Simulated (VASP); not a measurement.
Calculation: PBE GGA, VASP's PBE PAW potentials (set 64) (plane waves; VASP).

The input files of a VASP run:

**POSCAR**
```
Ga31As31Si
1
   11.5222104216     0.0000000000     0.0000000000
    0.0000000000    11.5222104216     0.0000000000
    0.0000000000     0.0000000000    11.5222104216
Ga As Si
31 31 1
Direct
  0.5038160650   0.0054786663   0.0055147454
  0.7466660127   0.2463501077   0.0025366258
  0.7463826280   0.0027541740   0.2463407890
  0.0016745345   0.0008899501   0.0011156997
  0.2555593225   0.2537920652   0.0054078696
  0.4962884705   0.4964180930   0.0026850661
  0.7497582867   0.7501113575   0.9990742690
  0.2555510289   0.0053754305   0.2538691766
  0.7465792262   0.4965122972   0.2447065646
  0.4963811914   0.0024819206   0.4965135899
  0.7465489755   0.2449245682   0.4963605137
  0.7498715930   0.9993363961   0.7499117794
  0.0000236936   0.4995555843   0.9991116205
  0.2510111075   0.7514762412   0.0009726546
  0.0006839012   0.2501599337   0.2503210811
  0.2525203141   0.4965290708   0.2462894693
  0.5003724813   0.7504657560   0.2502543587
  0.9999343332   0.9992015821   0.4997696815
  0.2527268199   0.2462017430   0.4965673373
  0.4949906843   0.4963676169   0.4963864555
  0.7488266331   0.7497137489   0.4987341754
  0.2510409144   0.0008899254   0.7515473472
  0.5004286018   0.2501598624   0.7506257794
  0.7488359567   0.4986525943   0.7498088585
  0.9994178279   0.7494040455   0.2494543207
  0.9999138986   0.4986294527   0.4987025676
  0.2492852802   0.7499411314   0.4996727037
  0.9995434292   0.2494551187   0.7494554991
  0.2493946102   0.4996015168   0.7497390566
  0.4995118080   0.7493739421   0.7495196843
  0.0000422197   0.7499756935   0.7500160271
  0.6179057228   0.1353408112   0.1350902556
  0.8752383338   0.3731442712   0.1223981127
  0.8751009416   0.1222781731   0.3730596046
  0.1267994897   0.1255551513   0.1255602731
  0.3851003578   0.3679018447   0.1351857039
  0.6232027551   0.6251749198   0.1222661992
  0.8747333677   0.8750537620   0.1240783551
  0.3851937617   0.1349453364   0.3680230440
  0.8729798186   0.6227902608   0.3740882325
  0.6232793574   0.1224325531   0.6250978081
  0.8729548643   0.3740469876   0.6228400069
  0.8749208501   0.1239960555   0.8750977995
  0.1249767473   0.6247536279   0.1239898874
  0.3755854695   0.8765576617   0.1255146276
  0.1258410407   0.3745733417   0.3746929614
  0.3724377989   0.6250933281   0.3731758566
  0.6247018141   0.8756841261   0.3746705560
  0.1250522577   0.1239387349   0.6248496916
  0.3725251890   0.3730198822   0.6250993947
  0.6241260137   0.6228438277   0.6229760263
  0.8744970249   0.8739047878   0.6244885777
  0.3755676139   0.1254816201   0.8766196573
  0.6246678655   0.3746783207   0.8757973770
  0.8745428169   0.6244735528   0.8739838751
  0.1251908672   0.8751751783   0.3745101186
  0.1240185844   0.6244797464   0.6244866777
  0.3741096932   0.8749847551   0.6248006166
  0.1253268645   0.3745102209   0.8751220956
  0.3740631771   0.6246975636   0.8750209570
  0.6245239155   0.8753025890   0.8751449694
  0.1250742979   0.8749870326   0.8750560535
  0.6357104776   0.3855713898   0.3854932605
```

File KPOINTS:
```
kpoints
0
G
 1 1 1
0 0 0
```

### INCAR
```
ENCUT = 400
LORBIT = 11   # lm-projected
SIGMA = 0.05   # width (eV)
GGA = PE   # PBE
NELMIN = 4
NELM = 100   # most electronic steps
LREAL = Auto   # projection in real space or not
ISMEAR = 0   # Gaussian
ALGO = Fast   # Davidson, then RMM-DIIS
NELECT = 253.0
LHYPERFINE = .TRUE.
MAGMOM = 63*0.0476
SYSTEM = Ga31As31Si
EDIFF = 1E-6
LMAXMIX = 4   # l cut-off of mixed one-centre charges
LWAVE = .FALSE.
ISPIN = 2   # spin-polarised
ISYM = 0
LCHARG = .FALSE.
NUPDOWN = 3
PREC = Normal
LASPH = .TRUE.   # aspherical one-centre terms
```

POTCAR, in this order: Ga As Si (PBE.64 set). Program: vasp_gam. Read from the step before: WAVECAR.

Output

**OSZICAR**
```
       N       E                     dE             d eps       ncg     rms          rms(c)
DAV:   1    -0.250988276965E+03   -0.25099E+03   -0.22057E-05   816   0.897E-03    0.338E-03
RMM:   2    -0.250988276551E+03    0.41442E-06   -0.22638E-06   431   0.252E-03    0.146E-03
RMM:   3    -0.250988276523E+03    0.27403E-07   -0.69258E-07   445   0.120E-03    0.786E-04
RMM:   4    -0.250988276541E+03   -0.17933E-07   -0.20004E-07   237   0.609E-04
   1 F= -.25098828E+03 E0= -.25098828E+03  d E =-.129379E-05  mag=     3.0000
```

### OUTCAR
```
------------------------ aborting loop because EDIFF is reached ----------------------------------------
  FORCE on cell =-STRESS in cart. coord.  units (eV):
  Direction    XX          YY          ZZ          XY          YZ          ZX
  --------------------------------------------------------------------------------------
  Total       11.6039198     11.5767603     11.6096198     -1.0619782     -1.0281140     -1.0577047
  in kB       12.1536827     12.1252364     12.1596527     -1.1122920     -1.0768233     -1.1078159
  external PRESSURE =      12.1461906 kB  Pullay stress =       0.0000000 kB
  volume of cell :     1529.70
      direct lattice vectors                 reciprocal lattice vectors
    11.522210422  0.000000000  0.000000000     0.086788903  0.000000000  0.000000000
     0.000000000 11.522210422  0.000000000     0.000000000  0.086788903  0.000000000
     0.000000000  0.000000000 11.522210422     0.000000000  0.000000000  0.086788903
 POSITION                                       TOTAL-FORCE (eV/Angst)
 -----------------------------------------------------------------------------------
      5.80507      0.06313      0.06354         0.011075     -0.004918     -0.004214
      8.60324      2.83850      0.02923        -0.003002     -0.000321     -0.003176
      8.59998      0.03173      2.83839        -0.004172     -0.009109     -0.006692
      0.01929      0.01025      0.01286         0.003418      0.005055      0.004096
      2.94461      2.92425      0.06231        -0.011927      0.008306     -0.008297
      5.71834      5.71983      0.03094         0.002676      0.004378     -0.003075
      8.63887      8.64294     11.51154        -0.003332     -0.004210     -0.001610
      2.94451      0.06194      2.92513        -0.005871     -0.002371     -0.001114
      8.60224      5.72092      2.81956        -0.015365      0.002119      0.006525
      5.71941      0.02860      5.72093         0.004880     -0.005416      0.007149
      8.60189      2.82207      5.71917        -0.005653     -0.009131      0.008731
      8.64018     11.51456      8.64064        -0.004021     -0.004588     -0.000213
      0.00027      5.75598     11.51197        -0.000380      0.001356     -0.001574
      2.89220      8.65867      0.01121        -0.000627      0.005816     -0.002460
      0.00788      2.88240      2.88425        -0.008354     -0.004762     -0.007156
      2.90959      5.72111      2.83780         0.002131      0.006198      0.009739
      5.76540      8.64702      2.88348        -0.006754     -0.007353     -0.005755
     11.52145     11.51301      5.75845        -0.001461     -0.005682     -0.005873
      2.91197      2.83679      5.72155        -0.007005      0.002218      0.001396
      5.70339      5.71925      5.71947         0.000213      0.005479      0.002510
      8.62814      8.63836      5.74652        -0.009273     -0.004243     -0.003763
      2.89255      0.01025      8.65949         0.000659      0.001125      0.006244
      5.76604      2.88239      8.64887        -0.004654     -0.004862     -0.007062
      8.62825      5.74558      8.63946        -0.007124     -0.003105      0.001392
     11.51550      8.63479      2.87427         0.007412      0.008402     -0.008648
     11.52122      5.74531      5.74616         0.003394     -0.002961     -0.004146
      2.87232      8.64098      5.75733        -0.002769     -0.001673     -0.000810
     11.51695      2.87427      8.63538         0.007222     -0.010070      0.008202
      2.87358      5.75651      8.63865        -0.002700      0.000816      0.001093
      5.75548      8.63444      8.63612        -0.008143      0.008019      0.008146
      0.00049      8.64138      8.64184         0.004521      0.001062      0.003363
      7.11964      1.55943      1.55654         0.017481      0.006508      0.009866
     10.08468      4.29945      1.41030         0.011487     -0.006581     -0.006233
     10.08310      1.40891      4.29847         0.015082      0.003613      0.008823
      1.46101      1.44667      1.44673        -0.006037     -0.003606      0.001815
      4.43721      4.23904      1.55764         0.009001      0.014925      0.011665
      7.18067      7.20340      1.40878         0.003529      0.005939     -0.005022
     10.07886     10.08255      1.42966         0.002878      0.004415     -0.006889
      4.43828      1.55487      4.24044         0.008867      0.013114      0.009574
     10.05866      7.17592      4.31032         0.002667      0.007654     -0.003145
      7.18156      1.41069      7.20251        -0.002005     -0.009649      0.001569
     10.05837      4.30985      7.17649         0.006426     -0.005204      0.010741
     10.08102      1.42871     10.08306         0.002181     -0.006821     -0.000525
      1.44001      7.19854      1.42864         0.004196      0.001976     -0.008340
      4.32757     10.09988      1.44621        -0.000547     -0.011596      0.004255
      1.44997      4.31591      4.31729        -0.007443     -0.003355     -0.002723
      4.29131      7.20246      4.29981        -0.005770      0.003307     -0.002831
      7.19795     10.08982      4.31703        -0.000478     -0.006102     -0.004178
      1.44088      1.42805      7.19965         0.003402     -0.001782     -0.004836
      4.29231      4.29801      7.20253        -0.002179      0.000312      0.005193
      7.19131      7.17654      7.17806        -0.002239      0.005738     -0.001344
     10.07614     10.06931      7.19549         0.000750      0.000296     -0.000517
      4.32737      1.44583     10.10060         0.003312      0.003758     -0.005122
      7.19755      4.31712     10.09112         0.003098     -0.006072     -0.010002
     10.07667      7.19532     10.07023        -0.003188     -0.003574     -0.000301
      1.44248     10.08395      4.31518         0.001327      0.001820      0.002746
      1.42897      7.19539      7.19547         0.002135     -0.003292     -0.005524
      4.31057     10.08176      7.19908        -0.011006     -0.000617      0.002405
      1.44404      4.31519     10.08334         0.000701     -0.000322      0.000647
      4.31003      7.19790     10.08218        -0.009822      0.001649      0.002315
      7.19590     10.08542     10.08360         0.004484      0.001691      0.000491
      1.44113     10.08178     10.08258         0.003682      0.004814      0.003351
      7.32479      4.44263      4.44173         0.009015      0.011471     -0.000869
 -----------------------------------------------------------------------------------
    total drift:                                0.017637      0.026387      0.016719
  FREE ENERGIE OF THE ION-ELECTRON SYSTEM (eV)
  ---------------------------------------------------
  free  energy   TOTEN  =      -250.9882765414 eV

  energy  without entropy=     -250.9882752476  energy(sigma->0) =     -250.98827589

 total charge

# of ion       s       p       d       tot
------------------------------------------
    1        1.080   1.106   0.117   2.303
    2        1.080   1.126   0.121   2.327
    3        1.080   1.126   0.121   2.326
    4        1.077   1.131   0.123   2.331
    5        1.080   1.106   0.117   2.304
    6        1.080   1.126   0.121   2.327
    7        1.075   1.140   0.124   2.339
    8        1.080   1.106   0.117   2.303
    9        1.087   1.174   0.114   2.375
   10        1.080   1.126   0.121   2.327
   11        1.087   1.175   0.114   2.376
   12        1.075   1.140   0.124   2.339
   13        1.075   1.140   0.124   2.339
   14        1.077   1.131   0.123   2.331
   15        1.082   1.130   0.123   2.335
   16        1.080   1.125   0.121   2.326
   17        1.082   1.131   0.123   2.336
   18        1.075   1.140   0.124   2.339
   19        1.080   1.125   0.121   2.326
   20        1.087   1.174   0.114   2.375
   21        1.078   1.132   0.123   2.333
...
```
(Selected blocks of OUTCAR.)

### OUTCAR
```
 val. band max:        2.5453815264   @ k =   0.0000   0.0000   0.0000

 cond. band min:       2.4897309898   @ k =   0.0000   0.0000   0.0000


 Fermi energy:         2.7034268949

 spin component 1

 k-point     1 :       0.0000    0.0000    0.0000
  band No.  band energies     occupation
      1     -10.0389      1.00000
      2      -9.2670      1.00000
      3      -9.2668      1.00000
      4      -9.2590      1.00000
      5      -9.2584      1.00000
      6      -9.2300      1.00000
      7      -9.1370      1.00000
      8      -8.6881      1.00000
      9      -8.6790      1.00000
     10      -8.6788      1.00000
     11      -8.6708      1.00000
     12      -8.6637      1.00000
     13      -8.6635      1.00000
     14      -8.6598      1.00000
     15      -8.6590      1.00000
     16      -8.6589      1.00000
     17      -8.6565      1.00000
     18      -8.6555      1.00000
     19      -8.6384      1.00000
     20      -8.4659      1.00000
     21      -8.4648      1.00000
     22      -8.3447      1.00000
     23      -8.0051      1.00000
     24      -7.9647      1.00000
     25      -7.9639      1.00000
     26      -7.9608      1.00000
     27      -7.8951      1.00000
     28      -7.8881      1.00000
     29      -7.8878      1.00000
     30      -7.7196      1.00000
     31      -7.7188      1.00000
     32      -5.8147      1.00000
     33      -4.3156      1.00000
     34      -4.3050      1.00000
     35      -4.3048      1.00000
     36      -4.1279      1.00000
     37      -4.1124      1.00000
     38      -4.1119      1.00000
     39      -4.1045      1.00000
     40      -4.1045      1.00000
     41      -4.0893      1.00000
     42      -4.0545      1.00000
     43      -4.0532      1.00000
     44      -4.0414      1.00000
     45      -3.7085      1.00000
     46      -3.2445      1.00000
     47      -3.2442      1.00000
     48      -3.2202      1.00000
     49      -3.2196      1.00000
...
```

The cell is charged, with a uniform compensating background.  The supercell is sampled at Γ alone, which is coarse: total energies, pressure and levels can be off, energies of defects by several tenths of an eV.

The cell is a supercell with a defect, built from GaAs (zinc blende): Si_As-vac_Ga, charge -1. NUPDOWN holds it in a high-spin state (quartet, 3 μB), which need not be the ground state: the lowest empty spin-down level lies below the highest filled spin-up level, so the printed band edges overlap and give no band gap.
